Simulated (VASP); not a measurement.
# PbS in VASP: how settings move the PBE single point, part 2 of 2

VASP 6.6.1, plane waves, PAW; reference level PBE. The steps go on from the part before.

## Step 6: Altered input 4

File INCAR:

```
ENCUT = 520.000000
SIGMA = 0.020000
EDIFF = 1.00e-07
GGA = PE
PREC = Accurate
IBRION = -1
ISIF = 2
ISMEAR = -1
NBANDS = 17
NSW = 0
LASPH = .TRUE.
LCHARG = .FALSE.
LWAVE = .FALSE.
LREAL = .FALSE.
NELM = 54
IMIX = 1
AMIX = 1.5
BMIX = 0.0001
```

File KPOINTS:

```
KPOINTS created by Atomic Simulation Environment
0
Gamma
8 8 8
0 0 0
```

File POSCAR:

```
Pb S
 1.0000000000000000
    -0.1228370319000000    2.9540126245999998    2.9540126245999998
     2.9540126245999998   -0.1228370319000000    2.9540126245999998
     2.9540126245999998    2.9540126245999998   -0.1228370319000000
 Pb  S
   1   1
Cartesian
  0.0000000000000000  0.0000000000000000  0.0000000000000000
  2.8925941086500000  2.8925941086500000  2.8925941086500000
```

Started as:

```sh
$ mpirun -np 1 vasp_std
```

Standard output, without the iteration lines:

```text
POSCAR found type information on POSCAR PbS
 POSCAR found :  2 types and       2 ions
 LDA part: xc-table for (Slater+PW92), standard interpolation
 POSCAR, INCAR and KPOINTS ok, starting setup
 FFT: planning ... GRIDC
 FFT: planning ... GRID_SOFT
 FFT: planning ... GRID
 WAVECAR not read
 entering main loop
 -----------------------------------------------------------------------------
|                                                                             |
|           W    W    AA    RRRRR   N    N  II  N    N   GGGG   !!!           |
|           W    W   A  A   R    R  NN   N  II  NN   N  G    G  !!!           |
|           W    W  A    A  R    R  N N  N  II  N N  N  G       !!!           |
|           W WW W  AAAAAA  RRRRR   N  N N  II  N  N N  G  GGG   !            |
|           WW  WW  A    A  R   R   N   NN  II  N   NN  G    G                |
|           W    W  A    A  R    R  N    N  II  N    N   GGGG   !!!           |
|                                                                             |
|     The electronic self-consistency was not achieved in the given           |
|     number of steps (NELM). The forces and other quantities evaluated       |
|     might not be reliable so examine the results carefully. If you find     |
|     spurious results, we suggest increasing NELM, if you were close to      |
|     convergence or switching to a different ALGO or adjusting the           |
|     density mixing parameters otherwise.                                    |
|                                                                             |
 -----------------------------------------------------------------------------
```

OSZICAR:

```text
N       E                     dE             d eps       ncg     rms          rms(c)
DAV:   1     0.158369112082E+03    0.15837E+03   -0.97323E+03  2226   0.123E+03
DAV:   2     0.298996732173E+01   -0.15538E+03   -0.14969E+03  2379   0.311E+02
DAV:   3    -0.898276708087E+01   -0.11973E+02   -0.11891E+02  2887   0.908E+01
DAV:   4    -0.927567912796E+01   -0.29291E+00   -0.29261E+00  2861   0.161E+01
DAV:   5    -0.928704373493E+01   -0.11365E-01   -0.11364E-01  3270   0.298E+00    0.429E+00
DAV:   6    -0.147868420535E+02   -0.54998E+01   -0.42239E+01  3311   0.405E+01    0.130E+01
DAV:   7    -0.737513802418E+02   -0.58965E+02   -0.49614E+02  4194   0.127E+02    0.490E+01
DAV:   8    -0.307786143730E+03   -0.23403E+03   -0.20784E+03  2354   0.407E+02    0.774E+01
DAV:   9    -0.130639615115E+04   -0.99861E+03   -0.12727E+04  4070   0.602E+02    0.145E+03
DAV:  10    -0.487821290956E+04   -0.35718E+04   -0.53401E+04  3890   0.827E+02    0.214E+03
[... 34 lines left out ...]
DAV:  45    -0.131723362958E+05   -0.14390E+04   -0.11704E+05  3572   0.173E+03    0.177E+03
DAV:  46    -0.117804221933E+05    0.13919E+04   -0.85943E+04  4340   0.644E+02    0.177E+03
DAV:  47    -0.130937762869E+05   -0.13134E+04   -0.11606E+05  3468   0.169E+03    0.177E+03
DAV:  48    -0.117588856198E+05    0.13349E+04   -0.85020E+04  4324   0.634E+02    0.177E+03
DAV:  49    -0.132032021957E+05   -0.14443E+04   -0.11752E+05  3596   0.170E+03    0.177E+03
DAV:  50    -0.118172765168E+05    0.13859E+04   -0.85572E+04  4340   0.636E+02    0.177E+03
DAV:  51    -0.130935356040E+05   -0.12763E+04   -0.11578E+05  3388   0.170E+03    0.176E+03
DAV:  52    -0.117502348488E+05    0.13433E+04   -0.85984E+04  4362   0.647E+02    0.176E+03
DAV:  53    -0.132546788149E+05   -0.15044E+04   -0.11818E+05  3628   0.172E+03    0.179E+03
DAV:  54    -0.118311374926E+05    0.14235E+04   -0.85894E+04  4308   0.659E+02
   1 F= -.11831137E+05 E0= -.11831137E+05  d E =-.707425E-03
```

From OUTCAR:

```text
k-points           NKPTS =     65   k-points in BZ     NKDIM =     65   number of bands    NBANDS=     17

   NELECT =      20.0000    total number of electrons

   dimension x,y,z NGX =    32 NGY =   32 NGZ =   32
   dimension x,y,z NGXF=    64 NGYF=   64 NGZF=   64

  energy-cutoff  :      520.00
  volume of cell :       54.77
      direct lattice vectors                 reciprocal lattice vectors
    -0.122837032  2.954012625  2.954012625    -0.159053429  0.165954326  0.165954326
     2.954012625 -0.122837032  2.954012625     0.165954326 -0.159053429  0.165954326
     2.954012625  2.954012625 -0.122837032     0.165954326  0.165954326 -0.159053429

 k-points in reciprocal lattice and weights: KPOINTS created by Atomic Simulation Env
   0.00000000  0.00000000  0.00000000       0.002
   0.12500000  0.00000000 -0.00000000       0.012
   0.25000000  0.00000000 -0.00000000       0.012
   0.37500000 -0.00000000  0.00000000       0.012
   0.50000000  0.00000000 -0.00000000       0.006
   0.12500000  0.12500000 -0.00000000       0.012
   0.25000000  0.12500000 -0.00000000       0.023
   0.37500000  0.12500000 -0.00000000       0.023
[... 57 more k-points ...]

 k-point     1 :       0.0000    0.0000    0.0000
  band No.  band energies     occupation
      1    -623.9286      2.00000
      2    -436.1992      2.00000
      3    -415.8150      2.00000
      4    -415.6884      2.00000
      5    -415.5488      2.00000
      6    -415.2388      2.00000
      7    -412.4760      2.00000
      8    -380.1599      2.00000
      9    -329.5995      2.00000
     10    -189.3875      0.00000
     11    -182.0784      0.00000
     12    -169.1654      0.00000
     13    -147.3932      0.00000
     14    -141.7942      0.00000
     15    -108.4385      0.00000
     16     -97.0800      0.00000
     17     -87.0755      0.00000

 k-point     2 :       0.1250    0.0000   -0.0000
  band No.  band energies     occupation
      1    -630.9679      2.00000
      2    -428.5697      2.00000
      3    -415.8518      2.00000
      4    -415.5227      2.00000
      5    -415.2047      2.00000
      6    -414.5849      2.00000
      7    -414.3773      2.00000
      8    -408.6154      2.00000
      9    -364.0949      2.00000
     10    -216.9423      2.00000
     11    -209.7212      2.00000
     12    -198.6324      0.00000
     13    -186.8191      0.00000
     14    -181.7695      0.00000
     15    -145.9344      0.00000
     16    -129.9153      0.00000
     17    -113.9525      0.00000

 k-point     3 :       0.2500    0.0000   -0.0000
  band No.  band energies     occupation
      1    -603.0407      2.00000
      2    -438.2310      2.00000
      3    -421.4317      2.00000
      4    -415.8190      2.00000
      5    -415.5516      2.00000
      6    -415.4869      2.00000
      7    -414.9242      2.00000
      8    -414.1456      2.00000
      9    -357.8909      2.00000
     10    -202.4455      0.00000
     11    -195.4245      0.00000
     12    -184.3781      0.00000
     13    -166.3644      0.00000
     14    -161.3983      0.00000
     15    -143.0033      0.00000
     16    -130.4233      0.00000
     17    -114.4444      0.00000

[... the tables of k-points 4 to 65 left out ...]

  Total     2474.3117591   2474.3117591   2474.3117591      7.2620301      7.2620301      7.2620301
  in kB    72382.7296088  72382.7296088  72382.7296088    212.4411185    212.4411185    212.4411185
  external PRESSURE =   72382.7296088 kB  Pullay stress =       0.0000000 kB

 POSITION                                       TOTAL-FORCE (eV/Angst)
 -----------------------------------------------------------------------------------
      0.00000      0.00000      0.00000         0.000000      0.000000     -0.000000
      2.89259      2.89259      2.89259        -0.000000     -0.000000      0.000000
 -----------------------------------------------------------------------------------
    total drift:                               -0.000000     -0.000000      0.000000

  FREE ENERGIE OF THE ION-ELECTRON SYSTEM (eV)
  ---------------------------------------------------
  free  energy   TOTEN  =    -11831.1374925651 eV

  energy  without entropy=   -11831.1367851402  energy(sigma->0) =   -11831.13713885
```

Run time: 3.4 min. Hardware: 1 MPI rank of Intel Xeon Platinum 8488C, shared host; peak memory 0.2 GiB.

Changed: IMIX = 1, AMIX = 1.5, BMIX = 0.0001. The run ends without meeting its criterion.

Linear mixing with AMIX above one overshoots in every step, and BMIX near zero removes the damping of long waves.

Remedy: return to the default Pulay mixing.

## Step 7: All runs together

What follows sums up all 2 parts.

| run | changed | ending | energy change (meV/atom) | pressure (GPa) | gap on the mesh (eV; negative: overlap) | electronic steps | time | usable |
| --- | --- | --- | --- | --- | --- | --- | --- | --- |
| ref. | – | converged | 0 | -0.7 | 0.17 | 13 | 35 s | yes |
| 1 | EDIFF = 1e-08, ENCUT = 350, NELM = 71 | converged | 1.1 | -0.9 | 0.17 | 17 | 33 s | no |
| 2 | NELECT = 19, ISPIN = 2, MAGMOM = -2 2 | converged | – | -33.4 | – | 15 | 91 s | no |
| 3 | ENCUT = 500, NELM = 78 | converged | 0.0 | -0.7 | 0.17 | 13 | 40 s | yes |
| 4 | IMIX = 1, AMIX = 1.5, BMIX = 0.0001 | not converged | – | – | – | 54 | 3.4 min | no |

**Reading.** Of 4 altered inputs, 1 gave no result, 2 ended normally on a faulty or unsound input, 1 gave usable results.

Spin-orbit coupling is left out, though the cell holds Pb; it can move the gap.
